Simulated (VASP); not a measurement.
All values below come from PBEsol GGA, VASP's PBE PAW potentials (set 64) (plane waves; VASP).

A VASP calculation is set up with these files.

File KPOINTS:
```
kpoints
0
gamma
11 11 6
0 0 0
```

POSCAR:
```
TiSe2
1.0
  1.6169605001  -2.8006579930   0.0000000000
  1.6169605001   2.8006579930   0.0000000000
  0.0000000000   0.0000000000   5.4052902389
Ti Se
1 2
Cart
  0.0000000000   0.0000000000   0.0000000000
  1.6169605001   0.9335545314   1.5768345268
  1.6169605001  -0.9335545314   3.8284557121
```

**INCAR**
```
! general
SYSTEM   =  TiSe2
PREC     =  Accurate
ENCUT    =  500
LREAL    =  .False.
LASPH    =  .True.

! electronic loop
EDIFF    =  1E-6
NELM     =  100
ALGO     =  Normal
LMAXMIX  =  4

! smearing
ISMEAR   =  1
SIGMA    =  0.1

! functional
GGA      =  PS

! ions
IBRION   =  2
NSW      =  40
ISIF     =  3
EDIFFG   =  -0.02
PSTRESS  =  200

! output
LWAVE    =  .False.
LCHARG   =  .False.
```

POTCAR, in this order: Ti_sv Se (PBE.64 set). Program: vasp_std.

Output of the run:

### OUTCAR
```
 ion  position               nearest neighbor table
   1  0.000  0.000  0.000-   2 2.44   3 2.44   3 2.44   2 2.44   3 2.44   2 2.44
   2  0.333  0.667  0.292-   1 2.44   1 2.44   1 2.44
   3  0.667  0.333  0.708-   1 2.44   1 2.44   1 2.44
  LATTYP: Found a hexagonal cell.
 ALAT       =     3.2339212193
 C/A-ratio  =     1.6714353481
 Subroutine PRICEL returns:
 Original cell was already a primitive cell.
 Subroutine GETGRP returns: Found 12 space group operations
The static configuration has the point symmetry D_3d.
The dynamic configuration has the point symmetry D_3d.
 Subroutine INISYM returns: Found 12 space group operations
 Subroutine IBZKPT returns following result:
 Found     84 irreducible k-points:

 Following reciprocal coordinates:
            Coordinates               Weight
  0.000000  0.000000  0.000000      1.000000
  0.090909  0.000000  0.000000      6.000000
  0.181818  0.000000  0.000000      6.000000
  0.272727  0.000000  0.000000      6.000000
  0.363636  0.000000  0.000000      6.000000
  0.454545  0.000000  0.000000      6.000000
  0.090909  0.090909  0.000000      6.000000
  0.181818  0.090909  0.000000     12.000000
  0.272727  0.090909  0.000000     12.000000
  0.363636  0.090909  0.000000     12.000000
  0.454545  0.090909  0.000000      6.000000
  0.181818  0.181818  0.000000      6.000000
  0.272727  0.181818  0.000000     12.000000
  0.363636  0.181818  0.000000     12.000000
  0.272727  0.272727  0.000000      6.000000
  0.363636  0.272727  0.000000      6.000000
  0.000000  0.000000  0.166667      2.000000
  0.090909  0.000000  0.166667      6.000000
  0.000000  0.090909  0.166667      6.000000
  0.181818  0.000000  0.166667      6.000000
  0.000000  0.181818  0.166667      6.000000
  0.272727  0.000000  0.166667      6.000000
...
```

### OSZICAR
```
       N       E                     dE             d eps       ncg     rms          rms(c)
DAV:   1     0.201844112778E+03    0.20184E+03   -0.11824E+04  2688   0.152E+03
DAV:   2    -0.210966023175E+01   -0.20395E+03   -0.20189E+03  2944   0.389E+02
DAV:   3    -0.202014366064E+02   -0.18092E+02   -0.17599E+02  4104   0.102E+02
DAV:   4    -0.206931818584E+02   -0.49175E+00   -0.49154E+00  3232   0.171E+01
DAV:   5    -0.207102100168E+02   -0.17028E-01   -0.17027E-01  4216   0.273E+00    0.149E+01
DAV:   6    -0.197375261291E+02    0.97268E+00   -0.26553E+01  3520   0.426E+01    0.775E+00
DAV:   7    -0.189785776471E+02    0.75895E+00   -0.13245E+01  3600   0.258E+01    0.522E+00
DAV:   8    -0.188480573019E+02    0.13052E+00   -0.14443E+00  3360   0.104E+01    0.109E+00
DAV:   9    -0.188446959076E+02    0.33614E-02   -0.83840E-02  3416   0.288E+00    0.342E-01
DAV:  10    -0.188450586952E+02   -0.36279E-03   -0.43673E-03  3112   0.608E-01    0.892E-02
DAV:  11    -0.188451408912E+02   -0.82196E-04   -0.11300E-03  3680   0.286E-01    0.847E-02
DAV:  12    -0.188450949584E+02    0.45933E-04   -0.22161E-04  3464   0.115E-01    0.387E-02
DAV:  13    -0.188450962160E+02   -0.12576E-05   -0.52765E-05  3416   0.667E-02    0.755E-03
DAV:  14    -0.188450954343E+02    0.78170E-06   -0.10523E-06  1760   0.972E-03
   1 F= -.12733875E+02 E0= -.12733900E+02  d E =-.127339E+02
```

**OUTCAR**
```
------------------------ aborting loop because EDIFF is reached ----------------------------------------
  FORCE on cell =-STRESS in cart. coord.  units (eV):
  Direction    XX          YY          ZZ          XY          YZ          ZX
  --------------------------------------------------------------------------------------
  Total        6.0908138      6.0908149      6.1069679      0.0000000      0.0000000      0.0000000
  in kB      199.3321738    199.3322098    199.8608435      0.0000000      0.0000000      0.0000000
  external PRESSURE =      -0.4915910 kB  Pullay stress =     200.0000000 kB
  volume of cell :       48.96
      direct lattice vectors                 reciprocal lattice vectors
     1.616960500 -2.800657993  0.000000000     0.309222149 -0.178529475  0.000000000
     1.616960500  2.800657993  0.000000000     0.309222149  0.178529475  0.000000000
     0.000000000  0.000000000  5.405290239     0.000000000  0.000000000  0.185003942
  FREE ENERGIE OF THE ION-ELECTRON SYSTEM (eV)
  ---------------------------------------------------
  free  energy   TOTEN  =       -18.8450954343 eV

  energy  without entropy=      -18.8451692700  energy(sigma->0) =      -18.84512005
  enthalpy is  TOTEN    =       -12.7338754700 eV   P V=        6.1112199643

 reached required accuracy - stopping structural energy minimisation
```
(Selected blocks of OUTCAR.)

Without a dispersion term in the relaxation, distances and binding between the weakly bound layers, chains or molecules are unreliable, and so is what depends on them.

The compound is TiSe2 in the 1T layered structure. It was relaxed first under an external pressure of 20 GPa.
